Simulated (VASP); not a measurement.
Enthalpies of ZnO started in several structure types, each of which keeps its space group, in meV/atom over the wurtzite form. These are PBEsol GGA, VASP's PBE PAW potentials (set 64) (plane waves; VASP) values and carry that method's errors.

```tsv
P (GPa)	wurtzite	NiAs type	CsCl type
0	0	189	673
5	0	130	595
10	0	74	521
20	0	-31	383
30	0	-127	254
45	0	-261	74
```

**Question.** Which of these forms is stable at each pressure?

**Answer.** The wurtzite form is lowest at zero pressure; NiAs type takes over from wurtzite near 17 GPa (by linear interpolation, static lattice, among these forms alone). Rocksalt, the form that ZnO really takes under pressure, is not in the table, so this crossing is not ZnO's real transition.

Structures that changed their space group on the way, and pressures that one of them lacks, are left out.
